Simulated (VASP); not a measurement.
# Cd2SeS (P-4m2) in VASP: notebook

The runs below take Cd2SeS through single point, relaxation of the atoms, with PBE.

Everything below comes from runs of VASP 6.6.1. Logs are shortened: lines on timing, memory, paths and dates and some standing lists are left out, and cuts for length are marked.

## Step 1: The cell of the first run

It takes space group P-4m2 (No. 115, tetragonal). The conventional cell has a = 4.287 Å, b = 4.287 Å, c = 6.086 Å, α = 90.00°, β = 90.00°, γ = 90.00°. S (site symmetry -4m2) is surrounded by 4 Cd at 2.59 Å. Around Se (site symmetry -4m2) lie 4 Cd at 2.67 Å. Cd (site symmetry 2mm) has 2 S at 2.59 Å and 2 Se at 2.67 Å as nearest neighbours.

The cell was built by a generator and needn't be a form met in nature.

## Step 2: Single point, PBE (strain zz of +0.005, ions relaxed)

File INCAR:

```
ALGO     = Normal         # electronic algorithm
EDIFF    = 1E-6           # SCF threshold, eV
ENCUT    = 520            # plane-wave cutoff, eV
GGA      = PE             # functional
ISIF     = 2              # what is computed and relaxed
ISMEAR   = 0              # smearing method
LASPH    = T              # aspherical terms in the spheres
LCHARG   = F              # write CHGCAR
LREAL    = F              # projectors in reciprocal space
LWAVE    = F              # write WAVECAR
NBANDS   = 26             # bands
NELM     = 80             # most SCF steps
PREC     = Accurate       # precision mode
SIGMA    = 0.01           # smearing width, eV
```

File KPOINTS:

```
k-points
0
Gamma
  6 6 4
```

File POSCAR:

```
Cd2SeS
1.0
    4.2870995362      0.0000000000      0.0000000000
    0.0000000000      4.2870995362      0.0000000000
    0.0000000000      0.0000000000      6.0863630553
S Se Cd
1 1 2
Direct
    0.0000000000      0.0000000000      0.0000000000
    0.5000000000      0.5000000000      0.5000000000
    0.0000000000      0.5000000000      0.2380770231
    0.5000000000      0.0000000000      0.7619229769
```

Potentials or basis: VASP PAW PBE potentials, release 64 (S, Se, Cd).

The run is started by

```
$ cat potpaw_PBE.64/S/POTCAR potpaw_PBE.64/Se/POTCAR potpaw_PBE.64/Cd/POTCAR > POTCAR
$ mpirun -np 1 vasp_std > vasp.out
```

OUTCAR:

```text
EDIFF = 1E-6
   ENCUT = 520
   GGA = PE
   ISIF = 2
   ISMEAR = 0
   LASPH = T
   LREAL = F
   NELM = 80
   PREC = Accurate

 ion  position               nearest neighbor table
   1  0.000  0.000  0.000-   3 2.59   4 2.59   3 2.59   4 2.59
   2  0.500  0.500  0.500-   3 2.67   4 2.67   4 2.67   3 2.67
   3  0.000  0.500  0.238-   1 2.59   1 2.59   2 2.67   2 2.67
   4  0.500  0.000  0.762-   1 2.59   1 2.59   2 2.67   2 2.67

  LATTYP: Found a simple tetragonal cell.
 ALAT       =     4.2870995362
 C/A-ratio  =     1.4196924993

  Lattice vectors:

 A1 = (   4.2870995362,   0.0000000000,   0.0000000000)
 A2 = (   0.0000000000,   4.2870995362,   0.0000000000)
 A3 = (   0.0000000000,   0.0000000000,   6.0863630553)

Analysis of symmetry for initial positions (statically):
=====================================================================
 Subroutine PRICEL returns:
 Original cell was already a primitive cell.

 Routine SETGRP: Setting up the symmetry group for a
 simple tetragonal supercell.

 Subroutine GETGRP returns: Found  8 space group operations
 (whereof  8 operations were pure point group operations)
 out of a pool of 16 trial point group operations.

The static configuration has the point symmetry D_2d.

Analysis of symmetry for dynamics (positions and initial velocities):
=====================================================================
 Subroutine PRICEL returns:
 Original cell was already a primitive cell.

 Routine SETGRP: Setting up the symmetry group for a
 simple tetragonal supercell.

 Subroutine GETGRP returns: Found  8 space group operations
 (whereof  8 operations were pure point group operations)
 out of a pool of 16 trial point group operations.

The dynamic configuration has the point symmetry D_2d.

 Subroutine INISYM returns: Found  8 space group operations
 (whereof  8 operations are pure point group operations),
 and found     1 'primitive' translations

----------------------------------------------------------------------------------------

                                     Primitive cell

  volume of cell :     111.8626

  direct lattice vectors                    reciprocal lattice vectors
     4.287099536  0.000000000  0.000000000     0.233257939  0.000000000  0.000000000
     0.000000000  4.287099536  0.000000000     0.000000000  0.233257939  0.000000000
     0.000000000  0.000000000  6.086363055     0.000000000  0.000000000  0.164301733

  length of vectors
     4.287099536  4.287099536  6.086363055     0.233257939  0.233257939  0.164301733

  position of ions in fractional coordinates (direct lattice)
     0.000000000  0.000000000  0.000000000
     0.500000000  0.500000000  0.500000000
     0.000000000  0.500000000  0.238077023
     0.500000000  0.000000000  0.761922977

  ion indices of the primitive-cell ions
   primitive index   ion index
                 1           1
                 2           2
                 3           3
                 4           4

----------------------------------------------------------------------------------------

 KPOINTS: k-points

Automatic generation of k-mesh.
 Grid dimensions read from file:
 generate k-points for:    6    6    4

 Generating k-lattice:

  Cartesian coordinates                     Fractional coordinates (reciprocal lattice)
     0.038876323  0.000000000  0.000000000     0.166666667  0.000000000  0.000000000
     0.000000000  0.038876323  0.000000000     0.000000000  0.166666667  0.000000000
     0.000000000  0.000000000  0.041075433     0.000000000  0.000000000  0.250000000

  Length of vectors
     0.038876323  0.038876323  0.041075433

  Shift w.r.t. Gamma in fractional coordinates (k-lattice)
     0.000000000  0.000000000  0.000000000

 Subroutine IBZKPT returns following result:
 ===========================================

 Found     30 irreducible k-points:

 Following reciprocal coordinates:
            Coordinates               Weight
  0.000000  0.000000  0.000000      1.000000
  0.166667  0.000000  0.000000      4.000000
  0.333333  0.000000  0.000000      4.000000
  0.500000  0.000000  0.000000      2.000000
  0.166667  0.166667  0.000000      4.000000
  0.333333  0.166667  0.000000      8.000000
[... 16 lines left out ...]
  0.333333  0.000000  0.500000      4.000000
  0.500000  0.000000  0.500000      2.000000
 [... further k-points ...]
   k-points           NKPTS =     30   k-points in BZ     NKDIM =     30   number of bands    NBANDS=     26
   number of dos      NEDOS =    301   number of ions     NIONS =      4
   total plane-waves  NPLWV =  49152
   dimension x,y,z NGX =    32 NGY =   32 NGZ =   48
   dimension x,y,z NGXF=    64 NGYF=   64 NGZF=   96
   ions per type =               1   1   2
   NGX,Y,Z   is equivalent  to a cutoff of  12.41, 12.41, 13.11 a.u.
   NGXF,Y,Z  is equivalent  to a cutoff of  24.82, 24.82, 26.22 a.u.
 SYSTEM =  unknown system
   PREC   = accura    normal or accurate (medium, high low for compatibility)
   ISTART =      0    job   : 0-new  1-cont  2-samecut
   ICHARG =      2    charge: 1-file 2-atom 10-const
   ISPIN  =      1    spin polarized calculation?
   LNONCOLLINEAR =      F non collinear calculations
   LSORBIT =      F    spin-orbit coupling
   LASPH  =      T    aspherical Exc in radial PAW
   ENCUT  =  520.0 eV  38.22 Ry    6.18 a.u.   7.97  7.97 11.32*2*pi/ulx,y,z
   NELM   =     80;   NELMIN=  2; NELMDL= -5     # of ELM steps
   EDIFF  = 0.1E-05   stopping-criterion for ELM
   LREAL  =      F    real-space projection
   EDIFFG = 0.1E-04   stopping-criterion for IOM
   NSW    =      0    number of steps for IOM
   IBRION =     -1    ionic relax: 0-MD 1-quasi-New 2-CG
   NFREE  =      0    steps in history (QN), initial steepest desc. (CG)
   ISIF   =      2    stress and relaxation
   ISYM   =      2    0-nonsym 1-usesym 2-fastsym
   POTIM  = 0.5000    time-step for ionic-motion
   TEBEG  =    0.0;   TEEND  =   0.0 temperature during run
   PSTRESS=    0.0 pullay stress
   NELECT =      36.0000    total number of electrons
   NUPDOWN=      -1.0000    fix difference up-down
   EMIN   =  10.00;   EMAX   =-10.00  energy-range for DOS
   EFERMI =   0.00;   METHOD = LEGACY
   ISMEAR =     0;   SIGMA  =   0.01  broadening in eV -4-tet -1-fermi 0-gaus
   EFERMI_NEDOS =   21; number of points for ismear=-14 and -15
   IALGO  =     38    algorithm
   IMIX   =      4    mixing-type and parameters
     AMIX     =   0.40;   BMIX     =  1.00
     AMIX_MAG =   1.60;   BMIX_MAG =  1.00
  volume/ion in A,a.u.               =      27.97       188.72
  Fermi-wavevector in a.u.,A,eV,Ry     =   1.121882  2.120050 17.124566  1.258620
  Thomas-Fermi vector in A             =   2.258539
   LORBIT       =      0    0 simple, 1 ext, 2 COOP (PROOUT), +10 PAW based schemes
   GGA     = PE    functional components
   LHFCALC =     F    Hartree Fock is set to
   AEXX    =    0.0000 exact exchange contribution
   IVDW    =     0    specifies the selected vdW correction
   LEPSILON=     F    determine dielectric tensor
   LRPA    =     F    only Hartree local field effects (RPA)
 non-spin polarized calculation
 Gauss-broadening in eV      SIGMA  =   0.01
  energy-cutoff  :      520.00
  volume of cell :      111.86
 maximum number of plane-waves:      3048
 NGX is ok and might be reduce to    32
   NGX = 15   NGY = 15   NGZ = 23

 number of electron      35.9999994 magnetization

 Free energy of the ion-electron system (eV)
  ---------------------------------------------------
  ext. energy  EPLUGINS =         0.00000000
  ---------------------------------------------------
  free energy    TOTEN  =       -11.62043479 eV

  energy without entropy =      -11.62043479  energy(sigma->0) =      -11.62043479

 E-fermi :   0.7889     XC(G=0):  -8.7602

 val. band max:        0.7132593681   @ k =   0.0000   0.0000   0.0000
 cond. band min:       1.4072829026   @ k =   0.0000   0.0000   0.0000
 fundamental gap:      0.6940235345
 Fermi energy:         0.7889160146

 k-point     1 :       0.0000    0.0000    0.0000
  band No.  band energies     occupation
      1     -11.4939      2.00000
      2     -11.0312      2.00000
      3      -6.9859      2.00000
      4      -6.9859      2.00000
      5      -6.9855      2.00000
      6      -6.8019      2.00000
[... 18 lines left out ...]
     25       9.5867      0.00000
     26      10.7879      0.00000

 k-point     2 :       0.1667    0.0000    0.0000
  band No.  band energies     occupation
      1     -11.4340      2.00000
      2     -11.0327      2.00000
      3      -6.9698      2.00000
      4      -6.9582      2.00000
      5      -6.9337      2.00000
      6      -6.8120      2.00000
[... 18 lines left out ...]
     25       9.2183      0.00000
     26       9.9273      0.00000

 k-point     3 :       0.3333    0.0000    0.0000
  band No.  band energies     occupation
      1     -11.2922      2.00000
      2     -11.0556      2.00000
      3      -6.9268      2.00000
      4      -6.9066      2.00000
      5      -6.8430      2.00000
      6      -6.7971      2.00000
[... 18 lines left out ...]
     25       8.3554      0.00000
     26       8.8159      0.00000

 k-point     4 :       0.5000    0.0000    0.0000
  band No.  band energies     occupation
      1     -11.1759      2.00000
      2     -11.1113      2.00000
      3      -6.8817      2.00000
      4      -6.8796      2.00000
      5      -6.8575      2.00000
      6      -6.8458      2.00000
[... 18 lines left out ...]
     25       7.9299      0.00000
     26       8.1097      0.00000
[... 496 lines left out ...]
      1     -11.2660      2.00000
      2     -11.1964      2.00000
      3      -6.9088      2.00000
      4      -6.8917      2.00000
      5      -6.8828      2.00000
      6      -6.8545      2.00000
[... 18 lines left out ...]
     25       8.0676      0.00000
     26       8.2737      0.00000

 k-point    23 :       0.3333    0.0000    0.5000
  band No.  band energies     occupation
      1     -11.2039      2.00000
      2     -11.1379      2.00000
      3      -6.9090      2.00000
      4      -6.9020      2.00000
      5      -6.8867      2.00000
      6      -6.8729      2.00000
[... 18 lines left out ...]
     25       7.7503      0.00000
     26       7.8802      0.00000

 k-point    24 :       0.5000    0.0000    0.5000
  band No.  band energies     occupation
      1     -11.1725      2.00000
      2     -11.1086      2.00000
      3      -6.9076      2.00000
      4      -6.9040      2.00000
      5      -6.8840      2.00000
      6      -6.8820      2.00000
[... 18 lines left out ...]
     25       7.6389      0.00000
     26       8.2710      0.00000

 [... further k-points ...]

------------------------ aborting loop because EDIFF is reached ----------------------------------------

  FORCE on cell =-STRESS in cart. coord.  units (eV):
  Direction    XX          YY          ZZ          XY          YZ          ZX
  --------------------------------------------------------------------------------------
  -------------------------------------------------------------------------------------
  Total        0.0370491      0.0370491     -0.0190903      0.0000000      0.0000000     -0.0000000
  in kB        0.5306437      0.5306437     -0.2734252      0.0000000      0.0000000     -0.0000000
  external PRESSURE =       0.2626207 kB  Pullay stress =       0.0000000 kB

 VOLUME and BASIS-vectors are now :
 -----------------------------------------------------------------------------
  energy-cutoff  :      520.00
  volume of cell :      111.86
      direct lattice vectors                 reciprocal lattice vectors
     4.287099536  0.000000000  0.000000000     0.233257939  0.000000000  0.000000000
     0.000000000  4.287099536  0.000000000     0.000000000  0.233257939  0.000000000
     0.000000000  0.000000000  6.086363055     0.000000000  0.000000000  0.164301733

 POSITION                                       TOTAL-FORCE (eV/Angst)
 -----------------------------------------------------------------------------------
      0.00000      0.00000      0.00000        -0.000000      0.000000      0.000000
      2.14355      2.14355      3.04318        -0.000000     -0.000000      0.000000
      0.00000      2.14355      1.44902        -0.000000      0.000000      0.000518
      2.14355      0.00000      4.63734         0.000000      0.000000     -0.000518
 -----------------------------------------------------------------------------------
    total drift:                                0.000000      0.000000      0.000000

  FREE ENERGIE OF THE ION-ELECTRON SYSTEM (eV)
  ---------------------------------------------------
  free  energy   TOTEN  =       -11.6204347897 eV

  energy  without entropy=      -11.6204347897  energy(sigma->0) =      -11.62043479
```

It took 49 s on 1 thread of Intel Xeon Platinum 8375C at 2.90GHz (Ice Lake), shared host; peak memory 0.26 GiB.

Results:

| Quantity | Value |
| --- | --- |
| Free energy | -11.6204 eV |
| Pressure | 0.0 GPa |
| Band gap on the k mesh | 0.69 eV, direct |

## Step 3: Single point, PBE (strain xx of +0.005, ions relaxed)

File INCAR:

```
ALGO = Normal ; EDIFF = 1E-6
ENCUT = 520 ; GGA = PE
ISIF = 2 ; ISMEAR = 0
LASPH = T ; LCHARG = F
LREAL = F ; LWAVE = F
NBANDS = 26 ; NELM = 60
PREC = Accurate ; SIGMA = 0.01
```

KPOINTS is that of step 2.

File POSCAR:

```
Cd2SeS
1.0
    4.3085350339      0.0000000000      0.0000000000
    0.0000000000      4.2870995362      0.0000000000
    0.0000000000      0.0000000000      6.0560826420
S Se Cd
1 1 2
Direct
    0.0000000000      0.0000000000     -0.0004820428
    0.5000000000      0.5000000000      0.4995013171
    0.0000000000      0.5000000000      0.2384928015
    0.5000000000      0.0000000000      0.7624879242
```

Potentials or basis: VASP PAW PBE potentials, release 64 (S, Se, Cd).

The run is started by

```
$ cat potpaw_PBE.64/S/POTCAR potpaw_PBE.64/Se/POTCAR potpaw_PBE.64/Cd/POTCAR > POTCAR
$ mpirun -np 1 vasp_std > vasp.out
```

Wall time 90 s (1 thread of Intel Xeon Platinum 8488C (Sapphire Rapids), shared host); peak memory 0.29 GiB.

The run converged. Its results:

- Free energy: -11.6203 eV
- Pressure: 0.0 GPa
- Band gap on the k mesh: 0.69 eV, direct

Stress tensor (GPa, compression positive):
```
-0.11  0.00  0.00
 0.00  0.13  0.00
 0.00  0.00  0.06
```

Levels at points of the mesh, in eV from the valence-band top:
| k point | band 15 | band 16 | band 17 | band 18 | band 19 | band 20 | band 21 | band 22 |
| --- | --- | --- | --- | --- | --- | --- | --- | --- |
| (0.00, 0.00, 0.00) | -1.75 | -0.05 | -0.02 | 0.00 | 0.69 | 3.39 | 3.90 | 6.17 |
| (0.50, 0.00, 0.00) | -1.91 | -1.87 | -0.99 | -0.47 | 3.73 | 3.85 | 5.71 | 6.11 |
| (0.00, 0.50, 0.00) | -1.90 | -1.86 | -1.01 | -0.49 | 3.69 | 3.82 | 5.69 | 6.10 |
| (0.50, 0.50, 0.00) | -1.87 | -1.70 | -1.70 | -1.57 | 3.19 | 3.59 | 3.93 | 3.94 |
| (0.00, 0.00, 0.50) | -1.24 | -1.21 | -0.73 | -0.70 | 3.22 | 3.28 | 4.44 | 4.56 |
| (0.50, 0.00, 0.50) | -0.97 | -0.74 | -0.68 | -0.44 | 2.48 | 2.68 | 6.57 | 6.60 |
| (0.00, 0.50, 0.50) | -1.00 | -0.74 | -0.68 | -0.47 | 2.45 | 2.65 | 6.54 | 6.58 |
| (0.50, 0.50, 0.50) | -2.13 | -2.05 | -2.05 | -1.97 | 4.91 | 4.92 | 5.25 | 5.34 |

(Continued in part 2 of 2.)
